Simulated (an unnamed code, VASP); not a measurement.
# C (start site: C_i (10-fold void)) in two plane-wave programs, part 2 of 2

One calculation is typed for both programs; each brings its own data sets. How far apart do they land? The structure shown is the start of the unnamed-code relaxation below; VASP solves that cell, so the two are compared at the walk's first step.

VASP 6.6.1 and the unnamed code.

So far. Step 3 (VASP: single point, PBEsol, start cell, pair 1): The run ends at a pressure of 3.66 GPa, with forces up to 7.5 eV/Å.

### Step 6. VASP: single point, PBEsol, start cell, pair 2

Level of this step: PBEsol; plane waves and PAW (C) (VASP).

The same cell, functional and mesh now go to VASP, with its own data sets.

File INCAR:

```
SYSTEM = C
PREC = Accurate
ENCUT = 520
EDIFF = 1E-06
NELM = 120
ISMEAR = 0
SIGMA = 0.01
LREAL = Auto
ALGO = Normal
GGA = PS
NBANDS = 352
LORBIT = 11
LWAVE = .FALSE.
LCHARG = .FALSE.
ISIF = 2
ISYM = 0
LASPH = .TRUE.
GGA_COMPAT = .FALSE.
EFERMI = MIDGAP
NCORE = 4
```

File POSCAR:

```
C
1.0
    0.0000000000      7.1076060000      7.1076060000
    7.1076060000      0.0000000000      7.1076060000
    7.1076060000      7.1076060000      0.0000000000
C
129
Direct
    0.0027067482      0.0016319841      0.9939521831
    0.0669340703      0.0582868550      0.0648441965
[... 2 atom lines left out ...]
    0.9943703970      0.9998384829      0.5036030416
    0.0591332018      0.0596187380      0.5678967714
    0.9984942891      0.0037106728      0.7528357650
[... 9 atom lines left out ...]
    0.9969299790      0.5008735009      0.9968036354
    0.0584025761      0.5644408961      0.0672255187
[... 3 atom lines left out ...]
    0.0573456801      0.5661316201      0.5611911381
    0.0043536459      0.4949613133      0.7519094334
    0.0596682624      0.5633848443      0.8178774260
    0.0021085159      0.7546558574      0.9971110526
[... 3 atom lines left out ...]
    0.9966664584      0.7531338259      0.4963227421
    0.0673661427      0.8132338793      0.5618896152
    0.0060013175      0.7470876973      0.7487867223
    0.0668457143      0.8086440076      0.8150492585
[... 2 atom lines left out ...]
    0.2456753371      0.0024895162      0.2475336281
    0.3098383619      0.0588207900      0.3177635339
    0.2486482790      0.0056194730      0.4959985120
[... 1 atom line left out ...]
    0.2550492388      0.9970564632      0.7515075400
[... 1 atom line left out ...]
    0.2440544678      0.2515129567      0.0012101121
[... 5 atom lines left out ...]
    0.2450662713      0.2542061983      0.7522596919
    0.3101963587      0.3083201995      0.8174287517
    0.2447627232      0.5014454937      0.0044237117
[... 3 atom lines left out ...]
    0.2488524969      0.5051013661      0.5006997433
    0.3159463960      0.5567315493      0.5627559406
    0.2545116457      0.4946376459      0.7505164890
    0.3145976296      0.5641044256      0.8148715615
    0.2467977263      0.7529431147      0.0040370837
[... 1 atom line left out ...]
    0.2464213689      0.7543707403      0.2466660364
    0.3164833560      0.8078851022      0.3152778868
    0.2554753316      0.7456699204      0.4992008561
    0.3079311796      0.8151616029      0.5603143309
    0.2558407852      0.7488561549      0.7464198916
    0.3141775867      0.8133058445      0.8158918066
[... 14 atom lines left out ...]
    0.5059689578      0.2469174572      0.7488666367
[... 5 atom lines left out ...]
    0.5019084485      0.4940845764      0.5008148313
    0.5641956659      0.5654070442      0.5639113226
    0.4969088045      0.4987129281      0.7484016418
    0.5591521955      0.5623515850      0.8102389890
[... 2 atom lines left out ...]
    0.5045185397      0.7522675005      0.2459351292
[... 1 atom line left out ...]
    0.5002325678      0.7502261662      0.5047343648
[... 1 atom line left out ...]
    0.4955513150      0.7502117450      0.7553337228
[... 7 atom lines left out ...]
    0.7515222425      0.0036231609      0.7506526107
[... 17 atom lines left out ...]
    0.7513511582      0.7533778603      0.0011759234
[... 5 atom lines left out ...]
    0.7540433446      0.7471844950      0.7458891222
    0.8109434457      0.8077532013      0.8171791599
    0.1871063196      0.6899866143      0.6909789316
```

File KPOINTS:

```
Points of the shifted mesh
1
Reciprocal
 0.2500000000  0.2500000000  0.2500000000 1
```

The projector-augmented-wave data sets are C (PBE family, release 64).

Run with:

```
$ mpirun -np 16 vasp_std
```

Numbers of over 12 decimals in the logs are rounded to 6 here.

Log:

```text
[banner, memory and clock lines left out]
running   16 mpi-ranks, on    1 nodes
[...]
[... a notice as in an earlier step ...]

 LDA part: xc-table for (Slater+PW92), standard interpolation
 POSCAR, INCAR and KPOINTS ok, starting setup
[...]
entering main loop
       N       E                     dE             d eps       ncg     rms          rms(c)
DAV:   1     0.157316416369E+04    0.15732E+04   -0.27502E+05   704   0.145E+03
DAV:   2    -0.110326942539E+04   -0.26764E+04   -0.25296E+04   856   0.286E+02
DAV:   3    -0.124919228122E+04   -0.14592E+03   -0.14406E+03   888   0.620E+01
DAV:   4    -0.125207758235E+04   -0.28853E+01   -0.28719E+01   880   0.864E+00
[...]
DAV:  16    -0.120660894866E+04   -0.10871E-05   -0.19737E-05   848   0.559E-03    0.113E-02
DAV:  17    -0.120660894732E+04    0.13409E-05   -0.15325E-05   576   0.325E-03    0.843E-03
DAV:  18    -0.120660894703E+04    0.28270E-06   -0.20868E-06   472   0.143E-03
   1 F= -.12066089E+04 E0= -.12066089E+04  d E =-.213762E-08
```

Parts of OUTCAR (step 6):

```text
  FREE ENERGIE OF THE ION-ELECTRON SYSTEM (eV)
  ---------------------------------------------------
  free  energy   TOTEN  =     -1206.6089470340 eV

  energy  without entropy=    -1206.6089470319  energy(sigma->0) =    -1206.60894703
```

The run ends at a pressure of 11.26 GPa, with forces up to 7.3 eV/Å.

### Step 7. Side by side

Forces on 10 of the 129 atoms, those with the largest forces and the largest differences (eV/Å; atoms numbered as in POSCAR):

```csv
atom,"unnamed code x, y, z","VASP x, y, z"
C24,"-2.801, -0.640, -4.524","-2.821, -0.640, -4.533"
C30,"-0.230, -6.074, -2.157","-0.238, -6.105, -2.164"
C31,"-1.252, -0.555, -0.255","-1.203, -0.620, -0.301"
C32,"5.553, -1.056, 0.954","5.578, -1.074, 0.964"
C56,"-0.993, 4.443, -0.967","-0.992, 4.466, -0.978"
C60,"-0.680, -3.516, 1.889","-0.678, -3.524, 1.885"
C61,"-0.635, -1.236, 0.150","-0.673, -1.262, 0.167"
C62,"0.437, 2.639, 6.732","0.440, 2.640, 6.768"
C63,"-0.731, -0.786, -0.827","-0.685, -0.723, -0.766"
C72,"-1.682, 0.838, 3.214","-1.689, 0.836, 3.226"
```

The forces differ by 14 meV/Å r.m.s., which is 0.9 % of the r.m.s. force of 1.619 eV/Å (both taken over all components).

### Step 8. The unnamed code: relaxation, PBEsol

The two programs are compared at the cell with which this relaxation starts, whose forces are those of its first step.

The structure compared here is the start of the unnamed-code relaxation; VASP solves that cell, so the two are compared at the walk's first step.

File input.yaml:

```yaml
crystal:
  lattice:
    - [0.0, 7.107606, 7.107606]
    - [7.107606, 0.0, 7.107606]
    - [7.107606, 7.107606, 0.0]
  atoms:
    - { symbol: C, position: [0.0, 0.0, 0.0] }
    - { symbol: C, position: [0.0625, 0.0625, 0.0625] }
[... 2 atom lines left out ...]
    - { symbol: C, position: [0.0, 0.0, 0.5] }
    - { symbol: C, position: [0.0625, 0.0625, 0.5625] }
    - { symbol: C, position: [0.0, 0.0, 0.75] }
[... 9 atom lines left out ...]
    - { symbol: C, position: [0.0, 0.5, 0.0] }
    - { symbol: C, position: [0.0625, 0.5625, 0.0625] }
[... 3 atom lines left out ...]
    - { symbol: C, position: [0.0625, 0.5625, 0.5625] }
    - { symbol: C, position: [0.0, 0.5, 0.75] }
    - { symbol: C, position: [0.0625, 0.5625, 0.8125] }
    - { symbol: C, position: [0.0, 0.75, 0.0] }
[... 3 atom lines left out ...]
    - { symbol: C, position: [0.0, 0.75, 0.5] }
    - { symbol: C, position: [0.0625, 0.8125, 0.5625] }
    - { symbol: C, position: [0.0, 0.75, 0.75] }
    - { symbol: C, position: [0.0625, 0.8125, 0.8125] }
[... 2 atom lines left out ...]
    - { symbol: C, position: [0.25, 0.0, 0.25] }
[... 1 atom line left out ...]
    - { symbol: C, position: [0.25, 0.0, 0.5] }
[... 1 atom line left out ...]
    - { symbol: C, position: [0.25, 0.0, 0.75] }
[... 1 atom line left out ...]
    - { symbol: C, position: [0.25, 0.25, 0.0] }
[... 4 atom lines left out ...]
    - { symbol: C, position: [0.3125, 0.3125, 0.5625] }
    - { symbol: C, position: [0.25, 0.25, 0.75] }
    - { symbol: C, position: [0.3125, 0.3125, 0.8125] }
    - { symbol: C, position: [0.25, 0.5, 0.0] }
[... 3 atom lines left out ...]
    - { symbol: C, position: [0.25, 0.5, 0.5] }
    - { symbol: C, position: [0.3125, 0.5625, 0.5625] }
    - { symbol: C, position: [0.25, 0.5, 0.75] }
    - { symbol: C, position: [0.3125, 0.5625, 0.8125] }
    - { symbol: C, position: [0.25, 0.75, 0.0] }
[... 1 atom line left out ...]
    - { symbol: C, position: [0.25, 0.75, 0.25] }
    - { symbol: C, position: [0.3125, 0.8125, 0.3125] }
    - { symbol: C, position: [0.25, 0.75, 0.5] }
    - { symbol: C, position: [0.3125, 0.8125, 0.5625] }
    - { symbol: C, position: [0.25, 0.75, 0.75] }
    - { symbol: C, position: [0.3125, 0.8125, 0.8125] }
[... 14 atom lines left out ...]
    - { symbol: C, position: [0.5, 0.25, 0.75] }
[... 4 atom lines left out ...]
    - { symbol: C, position: [0.5625, 0.5625, 0.3125] }
    - { symbol: C, position: [0.5, 0.5, 0.5] }
    - { symbol: C, position: [0.5625, 0.5625, 0.5625] }
    - { symbol: C, position: [0.5, 0.5, 0.75] }
[... 3 atom lines left out ...]
    - { symbol: C, position: [0.5, 0.75, 0.25] }
[... 1 atom line left out ...]
    - { symbol: C, position: [0.5, 0.75, 0.5] }
[... 1 atom line left out ...]
    - { symbol: C, position: [0.5, 0.75, 0.75] }
[... 7 atom lines left out ...]
    - { symbol: C, position: [0.75, 0.0, 0.75] }
[... 17 atom lines left out ...]
    - { symbol: C, position: [0.75, 0.75, 0.0] }
[... 5 atom lines left out ...]
    - { symbol: C, position: [0.75, 0.75, 0.75] }
    - { symbol: C, position: [0.8125, 0.8125, 0.8125] }
    - { symbol: C, position: [0.1875, 0.6875, 0.6875] }
  host:
    repeats: [4, 4, 4]
    atoms:
      - { symbol: C, position: [0.0, 0.0, 0.0] }
      - { symbol: C, position: [0.25, 0.25, 0.25] }
total_charge: -2
basis:
  ecutwfc: 420
  xc_grid: 2
hamiltonian:
  xc: pbesol
kpoints:
  mp_grid: { grid: [1, 1, 1], shift: [0.25, 0.25, 0.25] }
scf:
  occupations: { method: fixed }
  max_iter: 80
output:
  forces: true
  charged_corrections:
    epsilon: 5.87
    static_epsilon: 5.87
    defect_position: [0.1875, 0.6875, 0.6875]
relax:
  f_tol: 0.02
  max_steps: 80
  random_displacement: { amplitude: 0.05, seed: 6619 }
checkpoint:
  write: "../qm2.relax.run"
  compress: false
  write_wavefunctions: true
  write_every: 100000
```

Run with:

```
$ dft run input.yaml --threads 8 --pin off --max-ram 22609MiB --backend cpu --events-out ev --progress --plain --runs-dir out
```

Log:

```text
[...]
Crystal: 129 atoms, lattice volume = 718.125 Å³
Basis set: ecut = 420 eV, 14163 PW (Γ), exchange–correlation on 144×144×144 points (8 copies of the dense FFT grid, shifted against one another)
Bands: 388, of which v1, the nominal top of the filled ones, is band 259 counted from 1 (258 counted from 0)
Symmetry: 1 space group operations
k-points: 1
[...]
SCF iter   1: F=—  HF=-31753.264940 eV  |F-HF|=—  |Δ(HF+E_count)|=         —  Δρ=3.55e-2  dr2=2.32e1  ethr=1.77e-3  ⟨swp⟩=5.0  Hψ=1314  notcnv=0  defer=123
[...]
- { symbol: C, position: [0.00353739, 0.749047, -0.0039652] }
    - { symbol: C, position: [0.064557, 0.811749, 0.061084] }
    - { symbol: C, position: [0.00059593, 0.750646, 0.249099] }
    - { symbol: C, position: [0.062773, 0.813239, 0.312245] }
    - { symbol: C, position: [0.000177163, 0.752733, 0.498705] }
    - { symbol: C, position: [0.052022, 0.830601, 0.555021] }
[...]
- { symbol: C, position: [0.812840, 0.812398, 0.563015] }
    - { symbol: C, position: [0.750246, 0.749284, 0.750955] }
    - { symbol: C, position: [0.811676, 0.811341, 0.813202] }
    - { symbol: C, position: [0.268305, 0.665304, 0.596497] }
```

Elapsed: 2.3 min, on 8 threads of Arm Neoverse V2, shared host; peak memory 1.9 GiB.

### Step 9. VASP: single point, PBEsol, start cell, pair 3

The same cell, functional and mesh now go to VASP, with its own data sets.

Edit INCAR of step 6 so:

```diff
@@ -10,2 +10,3 @@
 GGA = PS
+NELECT = 518
 NBANDS = 352
```

File POSCAR:

```
C
1.0
    0.0000000000      7.1076060000      7.1076060000
    7.1076060000      0.0000000000      7.1076060000
    7.1076060000      7.1076060000      0.0000000000
C
129
Direct
    0.0042873086      0.0026447020      0.9967414485
    0.0672037111      0.0642544761      0.0605805246
[... 2 atom lines left out ...]
    0.0007258421      0.0053603140      0.4960329821
    0.0564303930      0.0644191589      0.5649945987
    0.9984711449      0.9950692962      0.7542236444
[... 9 atom lines left out ...]
    0.0051657337      0.4962485259      0.0012586516
    0.0605059566      0.5660943361      0.0577431416
[... 3 atom lines left out ...]
    0.0589648610      0.5682232527      0.5623650214
    0.0054258776      0.4980200084      0.7460198272
    0.0682128413      0.5598661490      0.8093519815
    0.0007557397      0.7485463460      0.9955240203
[... 3 atom lines left out ...]
    0.0047518813      0.7502692890      0.4948222369
    0.0584307853      0.8155941677      0.5663697453
    0.9941412059      0.7527980589      0.7503795230
    0.0612902572      0.8120580966      0.8085058457
[... 2 atom lines left out ...]
    0.2560039907      0.9985123683      0.2470252994
[... 1 atom line left out ...]
    0.2558182038      0.9983350231      0.4993793972
[... 1 atom line left out ...]
    0.2530805028      0.9986830305      0.7534024114
[... 1 atom line left out ...]
    0.2524233195      0.2466412038      0.9964742700
[... 4 atom lines left out ...]
    0.3139515612      0.3169226038      0.5618614763
    0.2445780619      0.2536804235      0.7492852727
    0.3084798876      0.3148095857      0.8097132143
    0.2488727569      0.4947314891      0.0031417752
[... 3 atom lines left out ...]
    0.2542946950      0.4984442722      0.5021569147
    0.3101416989      0.5593158934      0.5622357233
    0.2532381508      0.4986707198      0.7532534865
    0.3181281433      0.5627978675      0.8092517368
    0.2511592511      0.7452816040      0.9986534144
[... 1 atom line left out ...]
    0.2492395470      0.7491994492      0.2459302753
    0.3085991261      0.8105411302      0.3180052468
    0.2512880568      0.7529471245      0.5017666286
    0.3100637542      0.8084091887      0.5641028780
    0.2533983313      0.7522089013      0.7442519324
    0.3150625541      0.8085161867      0.8096023471
[... 14 atom lines left out ...]
    0.5039727160      0.2465082476      0.7530304156
[... 4 atom lines left out ...]
    0.5601384629      0.5607479509      0.3185804756
    0.4962533798      0.4968775000      0.5044609254
    0.5617622868      0.5665049526      0.5571538434
    0.5043506914      0.5022433714      0.7480787483
[... 3 atom lines left out ...]
    0.5042834395      0.7488596020      0.2449000409
[... 1 atom line left out ...]
    0.5039591390      0.7459629867      0.5029980559
[... 1 atom line left out ...]
    0.4998605719      0.7444838670      0.7515934339
[... 7 atom lines left out ...]
    0.7517071149      0.0001577184      0.7443341682
[... 17 atom lines left out ...]
    0.7518981075      0.7485832079      0.9950816773
[... 5 atom lines left out ...]
    0.7448704247      0.7492287136      0.7545582155
    0.8177704983      0.8080831295      0.8130312091
    0.1920814829      0.6845733289      0.6836260339
```

KPOINTS is that of step 6.

Run with:

```
$ mpirun -np 16 vasp_std
```

Log:

```text
[... set-up lines as in an earlier step ...]
 entering main loop
       N       E                     dE             d eps       ncg     rms          rms(c)
DAV:   1     0.161435273763E+04    0.16144E+04   -0.27645E+05   704   0.145E+03
DAV:   2    -0.107441012632E+04   -0.26888E+04   -0.25490E+04   848   0.287E+02
DAV:   3    -0.122308687302E+04   -0.14868E+03   -0.14655E+03   880   0.622E+01
DAV:   4    -0.122612095438E+04   -0.30341E+01   -0.30163E+01   880   0.875E+00
DAV:   5    -0.122618999984E+04   -0.69045E-01   -0.68862E-01   880   0.127E+00BRMIX: very serious problems
 the old and the new charge density differ
 old charge density:   516.00000 new  518.00000
    0.469E+01
DAV:   6    -0.119057433251E+04    0.35616E+02   -0.40303E+01   824   0.929E+00    0.274E+01
DAV:   7    -0.118175439956E+04    0.88199E+01   -0.36950E+01   856   0.108E+01    0.139E+01
DAV:   8    -0.117846153975E+04    0.32929E+01   -0.16093E+01   824   0.662E+00    0.524E+00
DAV:   9    -0.117837479122E+04    0.86749E-01   -0.29670E+00   864   0.280E+00    0.348E+00
[...]
DAV:  16    -0.117833950105E+04    0.13440E-04   -0.69992E-05   864   0.189E-02    0.195E-02
DAV:  17    -0.117833950121E+04   -0.16790E-06   -0.37773E-05   880   0.113E-02    0.757E-03
DAV:  18    -0.117833950086E+04    0.35665E-06   -0.51705E-06   680   0.419E-03
   1 F= -.11783395E+04 E0= -.11783395E+04  d E =-.322637E-05
```

Parts of OUTCAR (step 9):

```text
  FREE ENERGIE OF THE ION-ELECTRON SYSTEM (eV)
  ---------------------------------------------------
  free  energy   TOTEN  =     -1178.3395008566 eV

  energy  without entropy=    -1178.3394976302  energy(sigma->0) =    -1178.33949924
```

The run ends at a pressure of 18.75 GPa, with forces up to 8.4 eV/Å.

### Step 10. Comparison

Forces on 10 of the 129 atoms, those with the largest forces and the largest differences (eV/Å; atoms numbered as in POSCAR):

```csv
atom,"unnamed code x, y, z","VASP x, y, z"
C24,"1.274, 0.731, -5.231","1.289, 0.723, -5.249"
C30,"-1.172, -5.012, 1.018","-1.184, -5.032, 1.024"
C32,"4.998, 0.586, -0.070","5.005, 0.598, -0.061"
C48,"-2.318, 4.380, -1.239","-2.319, 4.387, -1.222"
C55,"0.945, -1.319, -0.363","0.903, -1.283, -0.394"
C56,"0.388, 5.727, -1.040","0.395, 5.755, -1.043"
C61,"0.109, -2.225, -0.431","0.046, -2.283, -0.403"
C62,"0.597, 1.011, 8.236","0.597, 1.011, 8.294"
C63,"0.255, 0.814, -1.189","0.311, 0.850, -1.172"
C128,"2.969, -3.972, -2.243","2.972, -3.987, -2.242"
```

The forces differ by 13 meV/Å r.m.s., which is 0.8 % of the r.m.s. force of 1.618 eV/Å (both taken over all components). The cell carries a charge of -2 e against a uniform background, so its pressure also hangs on how the neutralising background is counted, and in a defect's cell a gap may be the spacing between its levels.

### Step 11. Summary of results

| Quantity | Value |
| --- | --- |
| r.m.s. force difference (single point, PBEsol, start cell, pair 1) | 0.85 % of the r.m.s. force |
| r.m.s. force difference (single point, PBEsol, start cell, pair 2) | 0.88 % of the r.m.s. force |
| r.m.s. force difference (single point, PBEsol, start cell, pair 3) | 0.83 % of the r.m.s. force |

In words: The r.m.s. force difference is 0.88 % of the r.m.s. force (single point, PBEsol, start cell, pair 2), within the 3 % picked in this series as the mark of a large difference. VASP runs on this material, other cells and data sets included, that failed, so that no pair exists: single point, PBEsol (timeout). 4 further pairs of this series are not shown here. Such differences can come from data sets, numerical settings and the points named under the comparisons, not from the functional's error against experiment.

[Lines on the potential files, build, host, timing and source positions are cut from VASP's logs without a mark.]

[Logs are printed without paths, hosts, clocks, repeated set-up lines and the standing remarks that a program may print on its own settings, such as how far it seeks lower states.]

[Hosts, paths, dates, database ids (printed as entryN), source tags and the programs' standing remarks are cut or masked in the printed files.]

[VASP runs that did not converge can be left out without a line of their own.]
